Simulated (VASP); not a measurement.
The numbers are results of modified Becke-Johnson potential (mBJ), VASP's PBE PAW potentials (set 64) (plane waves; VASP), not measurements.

A VASP calculation is set up with these files.

KPOINTS:
```
Automatic mesh
0
G
 4 4 2
```

File POSCAR:
```
Mg3Sb2
14.5435980
  0.1580385128  -0.2737307449   0.0000000000
  0.1580385128   0.2737307449   0.0000000000
  0.0000000000   0.0000000000   0.5000000026
Mg Sb
3 2
Cartesian
  0.0000000000   0.0000000000   0.0000000000
  0.1580385128   0.0912437641   0.3162670177
  0.1580385128  -0.0912437641   0.1837329849
  0.1580385128   0.0912437641   0.1126976631
  0.1580385128  -0.0912437641   0.3873023395
```

### INCAR
```
# general
SYSTEM  = Mg3Sb2
PREC    = Accurate
ENCUT   = 520
LREAL   = F   # projection in real space or not
LASPH   = T   # aspherical one-centre terms

# electronic loop
EDIFF   = 1E-6
NELM    = 200
ALGO    = Normal
LMAXMIX = 4   # l cut-off of mixed one-centre charges
LMIXTAU = T

# smearing
ISMEAR  = 0
SIGMA   = 0.05

# functional
METAGGA = MBJ

# ions
ISIF    = 0

# output
LWAVE   = F
LCHARG  = F
```

File KPOINTS_OPT:
```
k-points along high-symmetry lines
7
Line-mode
Reciprocal
  0.000000   0.000000   0.000000 ! GAMMA
  0.500000  -0.000000   0.000000 ! M

  0.500000  -0.000000   0.000000 ! M
  0.333333   0.333333   0.000000 ! K

  0.333333   0.333333   0.000000 ! K
  0.000000   0.000000   0.000000 ! GAMMA

  0.000000   0.000000   0.000000 ! GAMMA
  0.000000   0.000000   0.500000 ! A

  0.000000   0.000000   0.500000 ! A
  0.500000  -0.000000   0.500000 ! L

  0.500000  -0.000000   0.500000 ! L
  0.333333   0.333333   0.500000 ! H

  0.333333   0.333333   0.500000 ! H
  0.000000   0.000000   0.500000 ! A

  0.500000  -0.000000   0.500000 ! L
  0.500000  -0.000000   0.000000 ! M

  0.333333   0.333333   0.500000 ! H
  0.333333   0.333333   0.000000 ! K
```

POTCAR, in this order: Mg Sb (PBE.64 set). Program: vasp_std. Read from the step before: WAVECAR.

What VASP printed:

OUTCAR:
```
 ion  position               nearest neighbor table
   1  0.000  0.000  0.000-   4 3.12   5 3.12   5 3.12   4 3.12   5 3.12   4 3.12
   2  0.333  0.667  0.633-   5 2.85   5 2.85   5 2.85   4 2.96   3 3.28   3 3.28   3 3.28
   3  0.667  0.333  0.367-   4 2.85   4 2.85   4 2.85   5 2.96   2 3.28   2 3.28   2 3.28
   4  0.333  0.667  0.225-   3 2.85   3 2.85   3 2.85   2 2.96   1 3.12   1 3.12   1 3.12
   5  0.667  0.333  0.775-   2 2.85   2 2.85   2 2.85   3 2.96   1 3.12   1 3.12   1 3.12
  LATTYP: Found a hexagonal cell.
 ALAT       =     4.5968973380
 C/A-ratio  =     1.5818928514
 Subroutine PRICEL returns:
 Original cell was already a primitive cell.
 Subroutine GETGRP returns: Found 12 space group operations
The static configuration has the point symmetry D_3d.
The dynamic configuration has the point symmetry D_3d.
 Subroutine INISYM returns: Found 12 space group operations
 Subroutine IBZKPT returns following result:
 Found      8 irreducible k-points:

 Following reciprocal coordinates:
            Coordinates               Weight
  0.000000  0.000000  0.000000      1.000000
  0.250000  0.000000  0.000000      6.000000
  0.500000  0.000000  0.000000      3.000000
  0.250000  0.250000  0.000000      6.000000
  0.000000  0.000000  0.500000      1.000000
  0.250000  0.000000  0.500000      6.000000
  0.500000  0.000000  0.500000      3.000000
  0.250000  0.250000  0.500000      6.000000
   k-points           NKPTS =      8   k-points in BZ     NKDIM =      8   number of bands    NBANDS=     12
   number of dos      NEDOS =    301   number of ions     NIONS =      5
   total plane-waves  NPLWV =  69984
   dimension x,y,z NGX =    36 NGY =   36 NGZ =   54
   dimension x,y,z NGXF=    72 NGYF=   72 NGZF=  108
   ions per type =               3   2
   PREC   = accura    normal or accurate (medium, high low for compatibility)
   ISTART =      1    job   : 0-new  1-cont  2-samecut
   ICHARG =      0    charge: 1-file 2-atom 10-const
   ISPIN  =      1    spin polarized calculation?
   LNONCOLLINEAR =      F non collinear calculations
   LSORBIT =      F    spin-orbit coupling
   INIWAV =      1    electr: 0-lowe 1-rand  2-diag
   ENCUT  =  520.0 eV  38.22 Ry    6.18 a.u.   8.55  8.55 13.52*2*pi/ulx,y,z
   NELM   =    200;   NELMIN=  2; NELMDL=  0     # of ELM steps
   EDIFF  = 0.1E-05   stopping-criterion for ELM
   LREAL  =      F    real-space projection
   NLSPLINE    = F    spline interpolate recip. space projectors
   LMAXMIX     =    4 max onsite mixed and CHGCAR
   VOSKOWN=      0    Vosko Wilk Nusair interpolation
   EDIFFG = 0.1E-04   stopping-criterion for IOM
   NSW    =      0    number of steps for IOM
   NBLOCK =      1;   KBLOCK =      1    inner block; outer block
   IBRION =     -1    ionic relax: 0-MD 1-quasi-New 2-CG
   NFREE  =      0    steps in history (QN), initial steepest desc. (CG)
   ISIF   =      0    stress and relaxation
   ISYM   =      2    0-nonsym 1-usesym 2-fastsym
   TEIN   =    0.0    initial temperature
   TEBEG  =    0.0;   TEEND  =   0.0 temperature during run
   SMASS  =  -3.00    Nose mass-parameter (am)
   PSTRESS=    0.0 pullay stress
   NELECT =      16.0000    total number of electrons
   EFERMI =   0.00;   METHOD = LEGACY
   ISMEAR =     0;   SIGMA  =   0.05  broadening in eV -4-tet -1-fermi 0-gaus
   IALGO  =     38    algorithm
   LDIAG  =      T    sub-space diagonalisation (order eigenvalues)
   IMIX   =      4    mixing-type and parameters
     AMIX     =   0.40;   BMIX     =  1.00
     AMIX_MAG =   1.60;   BMIX_MAG =  1.00
     AMIN     =   0.10
   METAGGA = MBJ    functional components
   VOSKOWN =     0    Vosko Wilk Nusair interpolation
   LHFCALC =     F    Hartree Fock is set to
   LHFONE  =     F    Hartree Fock one center treatment
   AEXX    =    0.0000 exact exchange contribution
   IVDW    =     0    specifies the selected vdW correction
   LEPSILON=     F    determine dielectric tensor
...
```

File OSZICAR:
```
       N       E                     dE             d eps       ncg     rms          rms(c)
DAV:   1     0.680565549346E+03    0.68057E+03   -0.18255E+00   192   0.865E+00    0.173E+00
DAV:   2     0.680847548418E+03    0.28200E+00   -0.62025E-01   192   0.486E+00    0.560E-01
DAV:   3     0.680852824363E+03    0.52759E-02   -0.32028E-01   200   0.295E+00    0.505E-01
DAV:   4     0.680905470657E+03    0.52646E-01   -0.92070E-03   216   0.597E-01    0.408E-01
DAV:   5     0.681125021336E+03    0.21955E+00   -0.12581E-01   212   0.163E+00    0.279E-01
DAV:   6     0.681035995588E+03   -0.89026E-01   -0.19487E-02   192   0.944E-01    0.191E-01
DAV:   7     0.681058139289E+03    0.22144E-01   -0.48565E-03   192   0.577E-01    0.756E-02
DAV:   8     0.681095329244E+03    0.37190E-01   -0.22908E-03   204   0.330E-01    0.200E-02
DAV:   9     0.681121991660E+03    0.26662E-01   -0.17991E-04   216   0.130E-01    0.296E-02
DAV:  10     0.681119732149E+03   -0.22595E-02   -0.27319E-04   200   0.102E-01    0.327E-02
DAV:  11     0.681120531672E+03    0.79952E-03   -0.44988E-05   216   0.431E-02    0.117E-02
DAV:  12     0.681121780242E+03    0.12486E-02   -0.68822E-05   208   0.419E-02    0.120E-02
DAV:  13     0.681122524500E+03    0.74426E-03   -0.25106E-06   192   0.123E-02    0.788E-03
DAV:  14     0.681122839881E+03    0.31538E-03   -0.18739E-07   108   0.323E-03    0.599E-03
DAV:  15     0.681123043380E+03    0.20350E-03   -0.74366E-07   124   0.693E-03    0.125E-03
DAV:  16     0.681123298396E+03    0.25502E-03   -0.16429E-07   108   0.373E-03    0.640E-04
DAV:  17     0.681123330063E+03    0.31668E-04   -0.65924E-08   108   0.176E-03    0.485E-04
DAV:  18     0.681123317742E+03   -0.12321E-04   -0.15596E-08   108   0.867E-04    0.403E-04
DAV:  19     0.681123312893E+03   -0.48485E-05   -0.51997E-09   108   0.503E-04    0.192E-04
DAV:  20     0.681123328643E+03    0.15750E-04   -0.46982E-09   108   0.443E-04    0.208E-04
DAV:  21     0.681123284076E+03   -0.44567E-04   -0.55787E-10   108   0.170E-04    0.145E-05
DAV:  22     0.681123294363E+03    0.10286E-04   -0.35782E-10   108   0.124E-04    0.516E-05
DAV:  23     0.681123288250E+03   -0.61122E-05   -0.10917E-10   108   0.643E-05    0.393E-06
DAV:  24     0.681123292578E+03    0.43277E-05   -0.24157E-11   108   0.348E-05    0.571E-06
DAV:  25     0.681123290758E+03   -0.18199E-05    0.36707E-12   108   0.142E-05    0.653E-06
DAV:  26     0.681123290655E+03   -0.10282E-06   -0.61161E-12   108   0.108E-05
   1 F= 0.68112329E+03 E0= 0.68112329E+03  d E =-.179402E-10
       N       E                     dE             ncg
       N       E                     dE             ncg
       N       E                     dE             ncg
       N       E                     dE             ncg
       N       E                     dE             ncg
       N       E                     dE             ncg
       N       E                     dE             ncg
       N       E                     dE             ncg
```

OUTCAR:
```
------------------------ aborting loop because EDIFF is reached ----------------------------------------
  volume of cell :      133.08
      direct lattice vectors                 reciprocal lattice vectors
     2.298448599 -3.981029914  0.000000000     0.217538039 -0.125595640  0.000000000
     2.298448599  3.981029914  0.000000000     0.217538039  0.125595640  0.000000000
     0.000000000  0.000000000  7.271799038     0.000000000  0.000000000  0.137517552
 POSITION                                       TOTAL-FORCE (eV/Angst)
 -----------------------------------------------------------------------------------
      0.00000      0.00000      0.00000         0.000000     -0.000000      0.000000
      2.29845      1.32701      4.59966         0.000000     -0.000000     -0.019220
      2.29845     -1.32701      2.67214         0.000000     -0.000000      0.019220
      2.29845      1.32701      1.63903         0.000000     -0.000000      0.032793
      2.29845     -1.32701      5.63277        -0.000000      0.000000     -0.032793
 -----------------------------------------------------------------------------------
    total drift:                                0.000000      0.000000      0.000000
  FREE ENERGIE OF THE ION-ELECTRON SYSTEM (eV)
  ---------------------------------------------------
  free  energy   TOTEN  =       681.1232906555 eV

  energy  without entropy=      681.1232906555  energy(sigma->0) =      681.12329066

     CMBJ =    1.0000

     CMBJA=   -0.0120

     CMBJB=    1.0230

     CMBJE=    0.5000

    CMBJ =    1.1186
```
(Selected blocks of OUTCAR.)

**OUTCAR**
```
 val. band max:        4.0282403949   @ k =   0.0000   0.0000   0.0000

 cond. band min:       4.8234672884   @ k =   0.5000   0.0000   0.0000


 Fermi energy:         4.2386575060

 k-point     1 :       0.0000    0.0000    0.0000
  band No.  band energies     occupation
      1      -6.0711      2.00000
      2      -4.8940      2.00000
      3      -0.6053      2.00000
      4       2.9591      2.00000
      5       2.9591      2.00000
      6       3.6280      2.00000
      7       3.6280      2.00000
      8       4.0282      2.00000
      9       5.6410      0.00000
     10       5.6980      0.00000
     11       7.3944      0.00000
     12       7.3944      0.00000

 k-point     2 :       0.2500    0.0000    0.0000
  band No.  band energies     occupation
      1      -5.6814      2.00000
      2      -4.6998      2.00000
      3      -0.0993      2.00000
      4       0.8944      2.00000
      5       1.7326      2.00000
      6       2.2715      2.00000
      7       3.4071      2.00000
      8       3.4405      2.00000
      9       5.5551      0.00000
     10       6.7074      0.00000
     11       7.1578      0.00000
     12       7.5695      0.00000

 k-point     3 :       0.5000    0.0000    0.0000
  band No.  band energies     occupation
      1      -5.0390      2.00000
      2      -4.6388      2.00000
      3      -0.3632      2.00000
      4       0.4857      2.00000
      5       0.9797      2.00000
      6       1.8450      2.00000
      7       2.0416      2.00000
      8       3.1571      2.00000
      9       4.8235      0.00000
     10       6.3759      0.00000
     11       6.5227      0.00000
     12       7.1469      0.00000

 k-point     4 :       0.2500    0.2500    0.0000
  band No.  band energies     occupation
      1      -5.0866      2.00000
      2      -4.5931      2.00000
      3       0.1387      2.00000
      4       0.4470      2.00000
      5       0.8646      2.00000
      6       1.2996      2.00000
...
```

mBJ is a potential without an energy functional, so only the levels count. The path is coarsely sampled, so an indirect gap can come out somewhat too large. Unless said otherwise, spin-orbit coupling is left out, though it shifts the bands of the heavy elements here.

The compound is Mg3Sb2 in the a-la2o3 structure. It was relaxed first. The k-mesh is coarse (spacing up to 0.43 per Å, 2π included), so the numbers may not be converged in it. The cell's shape comes from a PBE relaxation.
